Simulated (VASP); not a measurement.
# LuP (Pm-3m) in VASP: vibrations by perturbation theory with PBEsol

Aim: the vibrations by perturbation theory of LuP with PBEsol.

All numbers are computed with VASP 6.6.1; they aren't measurements. Logs are shortened: lines on timing, memory, paths and dates and some standing lists are left out, and cuts for length are marked.

### Step 1. The cell of the first run

It takes space group Pm-3m (No. 221, cubic). The conventional cell has a = 3.350 Å, b = 3.350 Å, c = 3.350 Å, α = 90.00°, β = 90.00°, γ = 90.00°. Within 3.8 Å of Lu (site symmetry m-3m) lie 8 P at 2.90 Å and 6 Lu at 3.35 Å. Within 3.8 Å of P (site symmetry m-3m) lie 8 Lu at 2.90 Å and 6 P at 3.35 Å.

### Step 2. Vibrations by perturbation theory, PBEsol

The input, INCAR:

```
SYSTEM = LuP
PREC = Accurate
ENCUT = 520
EDIFF = 1E-8
ISMEAR = 0
SIGMA = 0.15
LREAL = .FALSE.
LASPH = .TRUE.
NELM = 100
ALGO = Normal
ISIF = 2
LWAVE = .FALSE.
LCHARG = .FALSE.
GGA = PS
NBANDS = 22
IBRION = 8
NSW = 1
```

The input, KPOINTS:

```
regular mesh
0
G
  10 10 10
  0 0 0
```

The input, POSCAR:

```
LuP
1.0
    3.3502161479      0.0000000000      0.0000000000
    0.0000000000      3.3502161479      0.0000000000
    0.0000000000      0.0000000000      3.3502161479
Lu P
1 1
Direct
    0.0000000000      0.0000000000      0.0000000000
    0.5000000000      0.5000000000      0.5000000000
```

Potentials or basis: VASP PAW PBE potentials, release 64 (Lu, P).

Started as:

```sh
$ cat potpaw_PBE.64/Lu/POTCAR potpaw_PBE.64/P/POTCAR > POTCAR
$ mpirun -np 1 vasp_std > vasp.out
```

OUTCAR:

```text
SYSTEM = LuP
   PREC = Accurate
   ENCUT = 520
   EDIFF = 1E-8
   ISMEAR = 0
   LREAL = .FALSE.
   LASPH = .TRUE.
   NELM = 100
   ISIF = 2
   GGA = PS
   IBRION = 8
   NSW = 1

 ion  position               nearest neighbor table
   1  0.000  0.000  0.000-   2 2.90   2 2.90   2 2.90   2 2.90   2 2.90   2 2.90   2 2.90   2 2.90

   2  0.500  0.500  0.500-   1 2.90   1 2.90   1 2.90   1 2.90   1 2.90   1 2.90   1 2.90   1 2.90

  LATTYP: Found a simple cubic cell.
 ALAT       =     3.3502161479

  Lattice vectors:

 A1 = (   3.3502161479,   0.0000000000,   0.0000000000)
 A2 = (   0.0000000000,   3.3502161479,   0.0000000000)
 A3 = (   0.0000000000,   0.0000000000,   3.3502161479)

Analysis of symmetry for initial positions (statically):
=====================================================================
 Subroutine PRICEL returns:
 Original cell was already a primitive cell.

 Routine SETGRP: Setting up the symmetry group for a
 simple cubic supercell.

 Subroutine GETGRP returns: Found 48 space group operations
 (whereof 48 operations were pure point group operations)
 out of a pool of 48 trial point group operations.

The static configuration has the point symmetry O_h .

Analysis of symmetry for dynamics (positions and initial velocities):
=====================================================================
 Subroutine PRICEL returns:
 Original cell was already a primitive cell.

 Routine SETGRP: Setting up the symmetry group for a
 simple cubic supercell.

 Subroutine GETGRP returns: Found 48 space group operations
 (whereof 48 operations were pure point group operations)
 out of a pool of 48 trial point group operations.

The dynamic configuration has the point symmetry O_h .

 Subroutine INISYM returns: Found 48 space group operations
 (whereof 48 operations are pure point group operations),
 and found     1 'primitive' translations

----------------------------------------------------------------------------------------

                                     Primitive cell

  volume of cell :      37.6027

  direct lattice vectors                    reciprocal lattice vectors
     3.350216148  0.000000000  0.000000000     0.298488204  0.000000000  0.000000000
     0.000000000  3.350216148  0.000000000     0.000000000  0.298488204  0.000000000
     0.000000000  0.000000000  3.350216148     0.000000000  0.000000000  0.298488204

  length of vectors
     3.350216148  3.350216148  3.350216148     0.298488204  0.298488204  0.298488204

  position of ions in fractional coordinates (direct lattice)
     0.000000000  0.000000000  0.000000000
     0.500000000  0.500000000  0.500000000

  ion indices of the primitive-cell ions
   primitive index   ion index
                 1           1
                 2           2

----------------------------------------------------------------------------------------

 KPOINTS: regular mesh

Automatic generation of k-mesh.
 Grid dimensions read from file:
 generate k-points for:   10   10   10

 Generating k-lattice:

  Cartesian coordinates                     Fractional coordinates (reciprocal lattice)
     0.029848820  0.000000000  0.000000000     0.100000000  0.000000000  0.000000000
[... 76 lines left out ...]
   IALGO  =     38    algorithm
   IMIX   =      4    mixing-type and parameters
     AMIX     =   0.40;   BMIX     =  1.00
     AMIX_MAG =   1.60;   BMIX_MAG =  1.00
  volume/ion in A,a.u.               =      18.80       126.88
  Fermi-wavevector in a.u.,A,eV,Ry     =   1.518363  2.869291 31.367248  2.305428
  Thomas-Fermi vector in A             =   2.627494
   LORBIT       =      0    0 simple, 1 ext, 2 COOP (PROOUT), +10 PAW based schemes
   GGA     = PS    functional components
   LHFCALC =     F    Hartree Fock is set to
   AEXX    =    0.0000 exact exchange contribution
   IVDW    =     0    specifies the selected vdW correction
   LEPSILON=     F    determine dielectric tensor
   LRPA    =     F    only Hartree local field effects (RPA)
 non-spin polarized calculation
 Gauss-broadening in eV      SIGMA  =   0.15
  energy-cutoff  :      520.00
  volume of cell :       37.60
 maximum number of plane-waves:      1064
 NGX is ok and might be reduce to    28
   NGX = 13   NGY = 13   NGZ = 13

--------------------------------------- Ionic step        1  -------------------------------------------

 number of electron      30.0000005 magnetization

 Free energy of the ion-electron system (eV)
  ---------------------------------------------------
  ext. energy  EPLUGINS =         0.00000000
  ---------------------------------------------------
  free energy    TOTEN  =       -12.78388608 eV

  energy without entropy =      -12.77267522  energy(sigma->0) =      -12.77828065

 E-fermi :   5.5250     XC(G=0): -11.7688

 val. band max:        5.4603430248   @ k =   0.1000   0.1000   0.0000
 cond. band min:       5.5524882873   @ k =   0.4000   0.3000   0.0000
 fundamental gap:      0.0921452625
 Fermi energy:         5.5250380826

 k-point     1 :       0.0000    0.0000    0.0000
  band No.  band energies     occupation
      1     -50.6922      2.00000
      2     -21.2328      2.00000
      3     -21.2328      2.00000
      4     -21.2328      2.00000
      5      -6.6224      2.00000
      6       0.5317      2.00000
[... 589 lines left out ...]
     21      13.2109      0.00000
     22      13.3242      0.00000

 [... further k-points ...]

------------------------ aborting loop because EDIFF is reached ----------------------------------------

  FORCE on cell =-STRESS in cart. coord.  units (eV):
  Direction    XX          YY          ZZ          XY          YZ          ZX
  --------------------------------------------------------------------------------------
  -------------------------------------------------------------------------------------
  Total        0.0853697      0.0853697      0.0853697      0.0000000      0.0000000     -0.0000000
  in kB        3.6374402      3.6374402      3.6374402      0.0000000      0.0000000     -0.0000000
  external PRESSURE =       3.6374402 kB  Pullay stress =       0.0000000 kB

 VOLUME and BASIS-vectors are now :
 -----------------------------------------------------------------------------
  energy-cutoff  :      520.00
  volume of cell :       37.60
      direct lattice vectors                 reciprocal lattice vectors
     3.350216148  0.000000000  0.000000000     0.298488204  0.000000000  0.000000000
     0.000000000  3.350216148  0.000000000     0.000000000  0.298488204  0.000000000
     0.000000000  0.000000000  3.350216148     0.000000000  0.000000000  0.298488204

 POSITION                                       TOTAL-FORCE (eV/Angst)
 -----------------------------------------------------------------------------------
      0.00000      0.00000      0.00000         0.000000      0.000000      0.000000
      1.67511      1.67511      1.67511         0.000000      0.000000      0.000000
 -----------------------------------------------------------------------------------
    total drift:                               -0.000000     -0.000000     -0.000000

  FREE ENERGIE OF THE ION-ELECTRON SYSTEM (eV)
  ---------------------------------------------------
  free  energy   TOTEN  =       -12.7838860825 eV

  energy  without entropy=      -12.7726752219  energy(sigma->0) =      -12.77828065

[... ionic steps 2 to 3 ...]

--------------------------------------- Ionic step        4  -------------------------------------------

------------------------ aborting loop because EDIFF is reached ----------------------------------------

[... ionic steps 5 to 6 ...]

--------------------------------------- Ionic step        7  -------------------------------------------

 Free energy of the ion-electron system (eV)
  ---------------------------------------------------
  ---------------------------------------------------
  free energy    TOTEN  =        -0.04837556 eV

  energy without entropy =       -0.04837556

------------------------ aborting loop because EDIFF is reached ----------------------------------------

 INTERNAL STRAIN TENSOR  FOR ION    2  DIRECTION 1   (eV/Angst):
 -----------------------------------------------------------------------------
    -0.04019  0.00000  0.00000
    -0.00000  0.01433  0.00000
     0.00000  0.00000  0.01433

 INTERNAL STRAIN TENSOR FOR ION    2 for displacements in x,y,z  (eV/Angst):
          X           Y           Z          XY          YZ          ZX
  --------------------------------------------------------------------------------
  x     0.00000     0.00000     0.00000     0.00000     0.00000     0.00000
  y     0.00000     0.00000     0.00000     0.00000     0.00000     0.00000
  z     0.00000     0.00000     0.00000     0.00000     0.00000     0.00000

 SECOND DERIVATIVES (NOT SYMMETRIZED)
 ------------------------------------
               1X          1Y          1Z          2X          2Y          2Z
  1X    -1.760685    0.000000    0.000000    1.760685    0.000000   -0.000000
  1Y    -0.000000   -1.760685    0.000000    0.000000    1.760685   -0.000000
  1Z    -0.000000   -0.000000   -1.760685    0.000000    0.000000    1.760685
  2X     1.752366    0.000000   -0.000000   -1.752366   -0.000000    0.000000
  2Y    -0.000000    1.752366    0.000000    0.000000   -1.752366    0.000000
  2Z     0.000000   -0.000000    1.752366    0.000000    0.000000   -1.752366

 Eigenvectors and eigenvalues of the dynamical matrix
 ----------------------------------------------------

   1 f  =    4.035645 THz    25.356706 2PiTHz  134.614630 cm-1    16.690079 meV
             X         Y         Z           dx          dy          dz
      0.000000  0.000000  0.000000    -0.000000   -0.388599   -0.000000
      1.675108  1.675108  1.675108     0.000000    0.921407   -0.000000
[... 21 lines left out ...]
   6 f/i=    0.003422 THz     0.021499 2PiTHz    0.114137 cm-1     0.014151 meV
             X         Y         Z           dx          dy          dz
      0.000000  0.000000  0.000000     0.211954   -0.871724   -0.210150
      1.675108  1.675108  1.675108     0.089391   -0.367645   -0.088630

--------------------------------------------------------------------------------------------------------

 ELASTIC MODULI CONTR FROM IONIC RELAXATION (kBar)
 Direction    XX          YY          ZZ          XY          YZ          ZX
 --------------------------------------------------------------------------------
 XX           0.0000      0.0000      0.0000      0.0000      0.0000      0.0000
 YY           0.0000      0.0000      0.0000      0.0000      0.0000      0.0000
 ZZ           0.0000      0.0000      0.0000      0.0000      0.0000      0.0000
 XY           0.0000      0.0000      0.0000      0.0000      0.0000      0.0000
 YZ           0.0000      0.0000      0.0000      0.0000      0.0000      0.0000
 ZX           0.0000      0.0000      0.0000      0.0000      0.0000      0.0000
 --------------------------------------------------------------------------------
```

It took 5.5 min on 1 thread of Intel Xeon Platinum 8488C (Sapphire Rapids), shared host; peak memory 0.36 GiB.

What came out:

* Highest phonon frequency at Γ: 135 cm⁻¹

Phonon frequencies in cm⁻¹ (negative: imaginary):
```csv
q point,frequencies
"(0.000, 0.000, 0.000)",0 0 0 135 135 135
```

Caveat: the PAW data sets were made with another functional, which shifts forces and pressure a little; spin-orbit coupling is left out, which moves the levels of the heavy elements.
